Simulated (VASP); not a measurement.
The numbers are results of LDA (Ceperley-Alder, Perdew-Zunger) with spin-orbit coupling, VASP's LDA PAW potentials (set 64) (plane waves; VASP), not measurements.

VASP ran on this input.

POSCAR:
```
Sr2Co(ClO)2
7.7047950
 -0.2649062045   0.2649062045   1.0000000000
  0.2649062045  -0.2649062045   1.0000000000
  0.2649062045   0.2649062045  -1.0000000000
Sr Co Cl O
2 1 2 2
Direct
  0.3925000000   0.3925000000   0.0000000000
  0.6075000000   0.6075000000   0.0000000000
  0.0000000000   0.0000000000   0.0000000000
  0.8202000000   0.8202000000   0.0000000000
  0.1798000000   0.1798000000   0.0000000000
  0.0000000000   0.5000000000   0.5000000000
  0.5000000000   0.0000000000   0.5000000000
```

### INCAR
```
SYSTEM = Sr2Co(ClO)2
PREC = Accurate
ENCUT = 400
EDIFF = 1E-6
NELM = 100
ALGO = Normal
LREAL = .FALSE.
LASPH = .TRUE.
ISMEAR = -1
SIGMA = 0.05
LMAXMIX = 4
LWAVE = .FALSE.
LCHARG = .FALSE.
ISIF = 2
LSORBIT = .TRUE.
LNONCOLLINEAR = .TRUE.
GGA_COMPAT = .FALSE.
LORBIT = 11
```

### KPOINTS
```
Automatic mesh
0
G
4 4 4
```

POTCAR, in this order: Sr_sv Co Cl O (LDA.64 set). Program: vasp_ncl. The INCAR's line for the spin-polarised start is left out here.

Output

OSZICAR:
```
       N       E                     dE             d eps       ncg     rms          rms(c)
DAV:   1     0.458179039365E+03    0.45818E+03   -0.21826E+04  1960   0.125E+03
DAV:   2     0.168901732996E+02   -0.44129E+03   -0.41390E+03  2076   0.349E+02
DAV:   3    -0.457242877987E+02   -0.62614E+02   -0.61286E+02  2526   0.138E+02
DAV:   4    -0.489382100261E+02   -0.32139E+01   -0.31800E+01  2768   0.330E+01
DAV:   5    -0.491823020623E+02   -0.24409E+00   -0.24368E+00  3450   0.692E+00    0.380E+01
DAV:   6    -0.456251191170E+02    0.35572E+01   -0.52470E+01  2714   0.563E+01    0.350E+01
DAV:   7    -0.433503671110E+02    0.22748E+01   -0.24353E+01  2640   0.892E+01    0.203E+01
DAV:   8    -0.429242697821E+02    0.42610E+00   -0.55297E+00  2624   0.175E+01    0.851E+00
DAV:   9    -0.428396130012E+02    0.84657E-01   -0.95423E-01  3000   0.689E+00    0.181E+00
DAV:  10    -0.428485004295E+02   -0.88874E-02   -0.19601E-01  2688   0.322E+00    0.922E-01
DAV:  11    -0.428503566184E+02   -0.18562E-02   -0.27482E-02  3008   0.133E+00    0.622E-01
DAV:  12    -0.428498415984E+02    0.51502E-03   -0.44044E-03  2832   0.532E-01    0.397E-01
DAV:  13    -0.428499762484E+02   -0.13465E-03   -0.25697E-03  2944   0.290E-01    0.313E-01
DAV:  14    -0.428498606418E+02    0.11561E-03   -0.50298E-04  2984   0.263E-01    0.181E-01
DAV:  15    -0.428496345224E+02    0.22612E-03   -0.98767E-04  2912   0.195E-01    0.739E-02
DAV:  16    -0.428496335882E+02    0.93417E-06   -0.17949E-04  2784   0.133E-01    0.361E-02
DAV:  17    -0.428496335081E+02    0.80140E-07   -0.40339E-05  2984   0.396E-02    0.145E-02
DAV:  18    -0.428496329499E+02    0.55814E-06   -0.44081E-06  2528   0.138E-02
   1 F= -.42849633E+02 E0= -.42830371E+02  d E =-.385246E-01  mag=     0.0000    -0.0000     2.3284
```

OUTCAR:
```
------------------------ aborting loop because EDIFF is reached ----------------------------------------
  FORCE on cell =-STRESS in cart. coord.  units (eV):
  Direction    XX          YY          ZZ          XY          YZ          ZX
  --------------------------------------------------------------------------------------
  Total       -9.4758227     -9.4758227     -5.9884813     -0.0000001      0.0000000      0.0000000
  in kB     -118.2496854   -118.2496854    -74.7308232     -0.0000014      0.0000000      0.0000000
  external PRESSURE =    -103.7433980 kB  Pullay stress =       0.0000000 kB
  volume of cell :      128.39
      direct lattice vectors                 reciprocal lattice vectors
    -2.041048000  2.041048000  7.704795000     0.000000000  0.244972191  0.064894653
     2.041048000 -2.041048000  7.704795000     0.244972191  0.000000000  0.064894653
     2.041048000  2.041048000 -7.704795000     0.244972191  0.244972191  0.000000000
 POSITION                                       TOTAL-FORCE (eV/Angst)
 -----------------------------------------------------------------------------------
      0.00000      0.00000      6.04826        -0.000000     -0.000000      0.317702
      0.00000      0.00000      9.36133         0.000000      0.000000     -0.317702
      0.00000      0.00000      0.00000         0.000000      0.000000     -0.000000
      0.00000      0.00000     12.63895         0.000000      0.000000      0.142141
      0.00000      0.00000      2.77064         0.000000      0.000000     -0.142141
      2.04105      0.00000      0.00000         0.000000      0.000000     -0.000000
      0.00000      2.04105      0.00000         0.000000      0.000000     -0.000000
 -----------------------------------------------------------------------------------
    total drift:                               -0.000000      0.000000     -0.000000
  FREE ENERGIE OF THE ION-ELECTRON SYSTEM (eV)
  ---------------------------------------------------
  free  energy   TOTEN  =       -42.8496329499 eV

  energy  without entropy=      -42.8111083260  energy(sigma->0) =      -42.83037064

 total charge

# of ion       s       p       d       tot
------------------------------------------
    1        2.002   5.789   0.213   8.003
    2        2.002   5.789   0.213   8.003
    3        0.321   0.372   7.212   7.905
    4        1.590   3.522   0.000   5.111
    5        1.590   3.522   0.000   5.111
    6        1.564   3.403   0.000   4.967
    7        1.564   3.403   0.000   4.967
--------------------------------------------------
tot         10.632  25.799   7.637  44.068

 magnetization (x)

# of ion       s       p       d       tot
------------------------------------------
    1       -0.000   0.000   0.000  -0.000
    2        0.000   0.000   0.000   0.000
    3        0.000   0.000   0.000   0.000
    4        0.000   0.000   0.000   0.000
    5        0.000   0.000   0.000   0.000
    6       -0.000   0.000   0.000   0.000
    7        0.000  -0.000   0.000  -0.000
--------------------------------------------------
tot          0.000   0.000   0.000   0.000

 magnetization (y)

# of ion       s       p       d       tot
------------------------------------------
    1        0.000   0.000   0.000   0.000
    2       -0.000   0.000   0.000   0.000
    3        0.000   0.000   0.000   0.000
    4        0.000   0.000   0.000   0.000
    5        0.000   0.000   0.000   0.000
    6        0.000  -0.000   0.000  -0.000
    7       -0.000   0.000   0.000   0.000
--------------------------------------------------
tot          0.000   0.000   0.000   0.000

 magnetization (z)

# of ion       s       p       d       tot
------------------------------------------
    1        0.000   0.000  -0.002  -0.002
    2        0.000   0.000  -0.002  -0.002
    3        0.033   0.011   1.974   2.019
    4        0.002   0.026   0.000   0.027
    5        0.002   0.026   0.000   0.027
    6        0.008   0.082   0.000   0.091
    7        0.008   0.082   0.000   0.091
--------------------------------------------------
tot          0.054   0.228   1.970   2.252

 Ion:    1  E_soc:     -0.1945760

 Ion:    2  E_soc:     -0.1945760

 Ion:    3  E_soc:     -0.0234298

 Ion:    4  E_soc:     -0.0031385

 Ion:    5  E_soc:     -0.0031385

 Ion:    6  E_soc:     -0.0001671

 Ion:    7  E_soc:     -0.0001671
```
(Selected blocks of OUTCAR.)

At this cut-off the stress carries a Pulay error, which pulls relaxed volumes low. The run starts from a moment of 3 μB on Co along z. With one Co per cell, only ferromagnetic order can form; antiferromagnetic order, which needs a larger cell, was not tried here and may lie lower.

The structure comes from a computed database's CoSr2Cl2O2 entry; how it stands against other phases isn't given here. The cell was not relaxed at this level. The k-mesh is coarse (spacing up to 0.54 per Å, 2π included), so the numbers may not be converged in it. The run is one of a series of settings (GGA_COMPAT = .FALSE., ISPIN removed, LNONCOLLINEAR = .TRUE., LSORBIT = .TRUE., the same starting moment written as vectors, program vasp_ncl against the base run), some of them coarse on purpose.
